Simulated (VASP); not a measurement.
Calculation: PBEsol GGA, VASP's PBE PAW potentials (set 64) (plane waves; VASP 6.6.1).

VASP input:

INCAR:
```
ALGO  =  Normal   # blocked Davidson
LCHARG  =  .False.
LWAVE  =  .False.
EDIFF  =  1E-7
NELM  =  100
SIGMA  =  0.05
LASPH  =  .True.
LREAL  =  .False.
PREC  =  Accurate
ICHARG  =  11
LORBIT  =  11   # lm-projected
GGA  =  PS   # PBEsol
SYSTEM  =  TaC
ENCUT  =  520   # plane-wave cut-off (eV)
ISMEAR  =  0
LMAXMIX  =  6   # l cut-off of mixed one-centre charges
```

KPOINTS:
```
k-points along high-symmetry lines
15
Line-mode
Reciprocal
  0.000000   0.000000   0.000000 ! GAMMA
  0.500000   0.000000   0.500000 ! X

  0.500000   0.000000   0.500000 ! X
  0.625000   0.250000   0.625000 ! U

  0.375000   0.375000   0.750000 ! K
  0.000000   0.000000   0.000000 ! GAMMA

  0.000000   0.000000   0.000000 ! GAMMA
  0.500000   0.500000   0.500000 ! L

  0.500000   0.500000   0.500000 ! L
  0.500000   0.250000   0.750000 ! W

  0.500000   0.250000   0.750000 ! W
  0.500000   0.000000   0.500000 ! X
```

File POSCAR:
```
TaC
1
    0.0000000000     2.2217117846     2.2217117846
    2.2217117846    -0.0000000000     2.2217117846
    2.2217117846     2.2217117846    -0.0000000000
Ta C
1 1
Direct
  0.0000000000   0.0000000000   0.0000000000
  0.5000000000   0.5000000000   0.5000000000
```

POTCAR, in this order: Ta_pv C (PBE.64 set). Program: vasp_std. Read from the step before: CHGCAR.

Output of the run:

OSZICAR:
```
       N       E                     dE             d eps       ncg     rms          rms(c)
DAV:   1     0.782419770718E+02    0.78242E+02   -0.84018E+03  1980   0.134E+03
DAV:   2    -0.174758202590E+02   -0.95718E+02   -0.91486E+02  2243   0.315E+02
DAV:   3    -0.204652256031E+02   -0.29894E+01   -0.28366E+01  2513   0.472E+01
DAV:   4    -0.205478951928E+02   -0.82670E-01   -0.70213E-01  2354   0.568E+00
DAV:   5    -0.205499985231E+02   -0.21033E-02   -0.20878E-02  2509   0.633E-01
DAV:   6    -0.205500289208E+02   -0.30398E-04   -0.30396E-04  2476   0.795E-02
DAV:   7    -0.205500295794E+02   -0.65869E-06   -0.65931E-06  2479   0.102E-02
DAV:   8    -0.205500295984E+02   -0.19001E-07   -0.18823E-07  1938   0.162E-03
   1 F= -.20550030E+02 E0= -.20549429E+02  d E =-.120083E-02
```

### OUTCAR
```
 val. band max:        7.6390124634   @ k =   0.0357   0.0357   0.0357

 cond. band min:       7.6982345978   @ k =   0.6250   0.2500   0.6250



 k-point     1 :       0.0000    0.0000    0.0000
  band No.  band energies     occupation
      1     -26.6498      2.00000
      2     -26.6498      2.00000
      3     -26.6498      2.00000
      4      -6.5224      2.00000
      5       6.9478      2.00000
      6       6.9478      2.00000
      7       6.9478      2.00000
      8       7.8779      0.00000
      9       7.8779      0.00000
     10       7.8779      0.00000
     11       8.9687      0.00000

 k-point     2 :       0.0357    0.0000    0.0357
  band No.  band energies     occupation
      1     -26.6591      2.00000
      2     -26.6531      2.00000
      3     -26.6531      2.00000
      4      -6.4731      2.00000
      5       6.7895      2.00000
      6       6.7895      2.00000
      7       6.8852      2.00000
      8       7.1546      2.00000
      9       8.1031      0.00000
     10       8.1031      0.00000
     11       8.9895      0.00000

 k-point     3 :       0.0714    0.0000    0.0714
  band No.  band energies     occupation
      1     -26.6865      2.00000
      2     -26.6628      2.00000
      3     -26.6628      2.00000
      4      -6.3282      2.00000
      5       6.1071      2.00000
      6       6.5132      2.00000
      7       6.5132      2.00000
      8       6.7065      2.00000
      9       8.5768      0.00000
     10       8.5768      0.00000
     11       9.0514      0.00000

 k-point     4 :       0.1071    0.0000    0.1071
  band No.  band energies     occupation
      1     -26.7300      2.00000
      2     -26.6784      2.00000
      3     -26.6784      2.00000
      4      -6.0967      2.00000
      5       5.0956      2.00000
      6       6.2630      2.00000
      7       6.2630      2.00000
      8       6.4362      2.00000
      9       9.1458      0.00000
     10       9.1458      0.00000
...
```

The density is held fixed in this step, so its total energy and stress have no physical meaning. Unless said otherwise, spin-orbit coupling is left out, though it shifts the bands of the heavy elements here.

The compound is TaC in the rock salt structure. It was relaxed first. The electron count is odd and the run is not spin-polarised, which forces a metal.
